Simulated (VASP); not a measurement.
Consider the following.

```xyz
6
Lattice="6.5996 0.0000 0.0000 0.0000 6.5996 0.0000 0.0000 0.0000 3.5732" Properties=species:S:1:pos:R:3 pbc="T T T"
W      0.0000     0.0000     0.0000
W      3.2998     3.2998     1.7866
Te     1.8789     1.8789     3.5732
Te     5.1786     1.4209     1.7866
Te     1.4209     5.1786     1.7866
Te     4.7207     4.7207     0.0000
```

Method: PBEsol GGA, VASP's PBE PAW potentials (set 64) (plane waves; VASP 6.6.1). Run with 400 eV cut-off, 5×5×10 Γ-centred mesh, tetrahedra with Blöchl corrections, potentials W_sv Te.

Unless said otherwise, spin-orbit coupling is left out, though it shifts the bands of the heavy elements here.

Q: Tabulate the total density of states (states/eV per cell) against energy (eV; zero at the valence-band maximum or, without a gap, the Fermi level).

A: 
```tsv
E (eV)	DOS (states/eV)
-9.99	0.00
-9.68	0.00
-9.26	0.00
-8.95	0.00
-8.64	0.00
-8.22	0.00
-7.91	0.00
-7.60	0.00
-7.29	0.11
-6.87	0.43
-6.56	0.71
-6.25	3.81
-5.83	2.68
-5.52	2.96
-5.20	6.18
-4.79	4.17
-4.47	5.35
-4.16	6.10
-3.75	4.88
-3.43	5.25
-3.12	5.78
-2.81	5.07
-2.39	3.70
-2.08	4.99
-1.77	2.99
-1.35	3.26
-1.04	1.59
-0.73	2.46
-0.31	5.10
0.00	4.61
0.31	3.40
0.73	7.23
1.04	9.66
```
The table stops here because the run held only 31 bands for 52 electrons, too few to give the full density of states at higher energies.
Within 2 eV below the Fermi level the largest weight inside VASP's projection spheres is W d, then Te p.

The structure was generated: Te2W was put into the rutile type (P4_2/mnm), which need not be its known phase. It was relaxed first, which changed the volume by -30 %.
